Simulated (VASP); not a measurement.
These are AM05 GGA, VASP's PBE PAW potentials (set 64) (plane waves; VASP 6.6.1) values and carry that method's errors.

Input for VASP

### INCAR
```
SYSTEM = HfB2
PREC = Accurate; ENCUT = 520; LREAL = .FALSE.
LASPH = .TRUE.
EDIFF = 1E-7; NELM = 100; ALGO = Normal
LMAXMIX = 6
ISMEAR = 1; SIGMA = 0.1
GGA = AM
IBRION = 2; NSW = 30; ISIF = 4
EDIFFG = -0.01
LWAVE = .FALSE.; LCHARG = .FALSE.
```

POSCAR:
```
HfB2
1
    1.5773342954    -2.7320233710     0.0000000000
    1.5773342954     2.7320233710     0.0000000000
    0.0000000000     0.0000000000     3.4779097172
Hf B
1 2
Direct
  0.0000000000   0.0000000000   1.0000000000
  0.3333330000   0.6666670000   0.5000000000
  0.6666670000   0.3333330000   0.5000000000
```

**KPOINTS**
```
Automatic mesh
0
gamma
11 11 9
```

POTCAR, in this order: Hf_pv B (PBE.64 set). Program: vasp_std.

The resulting files:

File OSZICAR:
```
       N       E                     dE             d eps       ncg     rms          rms(c)
DAV:   1     0.268329489516E+02    0.26833E+02   -0.84879E+03  1920   0.127E+03
DAV:   2    -0.279233628581E+02   -0.54756E+02   -0.51541E+02  2340   0.238E+02
DAV:   3    -0.296401624149E+02   -0.17168E+01   -0.16936E+01  2532   0.325E+01
DAV:   4    -0.296532465877E+02   -0.13084E-01   -0.13078E-01  2304   0.311E+00
DAV:   5    -0.296533879010E+02   -0.14131E-03   -0.14130E-03  2508   0.257E-01    0.534E+01
DAV:   6    -0.276791117861E+02    0.19743E+01   -0.44498E+00  2292   0.138E+01    0.385E+01
DAV:   7    -0.276364377741E+02    0.42674E-01   -0.16067E+00  2424   0.870E+00    0.102E+01
DAV:   8    -0.275650774291E+02    0.71360E-01   -0.49117E-01  2312   0.488E+00    0.159E+00
DAV:   9    -0.275608321584E+02    0.42453E-02   -0.34557E-02  2276   0.143E+00    0.256E-01
DAV:  10    -0.275607297755E+02    0.10238E-03   -0.96277E-04  2344   0.270E-01    0.339E-01
DAV:  11    -0.275607317273E+02   -0.19518E-05   -0.11562E-04  2364   0.840E-02    0.199E-01
DAV:  12    -0.275607272677E+02    0.44596E-05   -0.14018E-05  2336   0.312E-02    0.219E-02
DAV:  13    -0.275607274297E+02   -0.16198E-06   -0.49269E-07  2320   0.704E-03    0.426E-03
DAV:  14    -0.275607274341E+02   -0.43999E-08   -0.69937E-09  1340   0.777E-04
   1 F= -.27560727E+02 E0= -.27560715E+02  d E =-.275607E+02
       N       E                     dE             d eps       ncg     rms          rms(c)
DAV:   1    -0.275607626918E+02   -0.35262E-04   -0.17292E-03  2096   0.363E-01    0.500E-02
DAV:   2    -0.275607480735E+02    0.14618E-04   -0.23034E-05  2368   0.427E-02    0.208E-02
DAV:   3    -0.275607419254E+02    0.61481E-05   -0.62351E-06  2380   0.199E-02    0.622E-03
DAV:   4    -0.275607415383E+02    0.38713E-06   -0.77755E-07  2576   0.719E-03    0.402E-03
DAV:   5    -0.275607415346E+02    0.36393E-08   -0.29539E-08  1212   0.141E-03
   2 F= -.27560742E+02 E0= -.27560732E+02  d E =-.141006E-04
```

OUTCAR:
```
------------------------ aborting loop because EDIFF is reached ----------------------------------------
  FORCE on cell =-STRESS in cart. coord.  units (eV):
  Direction    XX          YY          ZZ          XY          YZ          ZX
  --------------------------------------------------------------------------------------
  Total       -1.4248002     -1.4248004     -1.4319555      0.0000000     -0.0000000     -0.0000000
  in kB      -76.1566946    -76.1567068    -76.5391517      0.0000000     -0.0000000     -0.0000000
  external PRESSURE =     -76.2841844 kB  Pullay stress =       0.0000000 kB
  volume of cell :       29.97
      direct lattice vectors                 reciprocal lattice vectors
     1.576868869 -2.731217218  0.000000000     0.317084071 -0.183068559  0.000000000
     1.576868869  2.731217218  0.000000000     0.317084071  0.183068559  0.000000000
    -0.000000000  0.000000000  3.479963104    -0.000000000  0.000000000  0.287359369
 POSITION                                       TOTAL-FORCE (eV/Angst)
 -----------------------------------------------------------------------------------
      3.15374      0.00000      0.00000         0.000000      0.000000      0.000000
      1.57687      0.91041      1.73998         0.000000     -0.000000     -0.000000
      1.57687     -0.91041      1.73998        -0.000000      0.000000      0.000000
 -----------------------------------------------------------------------------------
    total drift:                               -0.000000     -0.000000     -0.000000
  FREE ENERGIE OF THE ION-ELECTRON SYSTEM (eV)
  ---------------------------------------------------
  free  energy   TOTEN  =       -27.5607415346 eV

  energy  without entropy=      -27.5607128903  energy(sigma->0) =      -27.56073199

 reached required accuracy - stopping structural energy minimisation
```
(Selected blocks of OUTCAR.)

### CONTCAR
```
HfB2
   1.00000000000000
     1.5768688690146828   -2.7312172180318885    0.0000000000000000
     1.5768688690146828    2.7312172180318885    0.0000000000000000
    -0.0000000000000000    0.0000000000000000    3.4799631037191259
  Hf              B
     1     2
Direct
     1.0000000000000000    1.0000000000000000    0.0000000000000000
     0.3333330000000032    0.6666669999999968    0.5000000000000000
     0.6666669999999968    0.3333330000000032    0.5000000000000000
```

**OUTCAR**
```
 val. band max:        7.3059028166   @ k =   0.0000   0.0000   0.2222

 cond. band min:       7.4732134941   @ k =   0.2727   0.1818   0.0000


 Fermi energy:         7.4476803174

 k-point     1 :       0.0000    0.0000    0.0000
  band No.  band energies     occupation
      1     -23.1275      2.00000
      2     -22.6402      2.00000
      3     -22.6402      2.00000
      4      -6.1833      2.00000
      5       4.4675      2.00000
      6       4.5919      2.00000
      7       4.5920      2.00000
      8       4.7633      2.00000
      9      11.4392      0.00000
     10      11.4392      0.00000
     11      12.1616      0.00000
     12      12.1620      0.00000

 k-point     2 :       0.0909    0.0000    0.0000
  band No.  band energies     occupation
      1     -23.1175      2.00000
      2     -22.7023      2.00000
      3     -22.6540      2.00000
      4      -6.0062      2.00000
      5       4.0967      2.00000
      6       4.5824      2.00000
      7       4.6095      2.00000
      8       4.6409      2.00000
      9      10.8949      0.00000
     10      11.3170      0.00000
     11      11.3889      0.00000
     12      11.6592      0.00000

 k-point     3 :       0.1818    0.0000    0.0000
  band No.  band energies     occupation
      1     -23.0905      2.00000
      2     -22.8656      2.00000
      3     -22.6908      2.00000
      4      -5.4973      2.00000
      5       2.9526      2.00000
      6       4.2526      2.00000
      7       4.5203      2.00000
      8       5.0253      2.00000
      9       9.7750      0.00000
     10      11.0115      0.00000
     11      11.1383      0.00000
     12      11.7439      0.00000

 k-point     4 :       0.2727    0.0000    0.0000
  band No.  band energies     occupation
      1     -23.0721      2.00000
      2     -23.0549      2.00000
      3     -22.7385      2.00000
      4      -4.7117      2.00000
      5       1.5908      2.00000
      6       3.8718      2.00000
...
```

Unless said otherwise, spin-orbit coupling is left out, though it shifts the bands of the heavy elements here.

The compound is HfB2 in the AlB2 type structure. It is a metal: the space between the printed valence and conduction band edges comes from the finite k-point mesh and is no band gap. This cell is one point of a volume scan, at 1.03 of the reference volume. Symmetry was kept, so distortions that lower it aren't found.
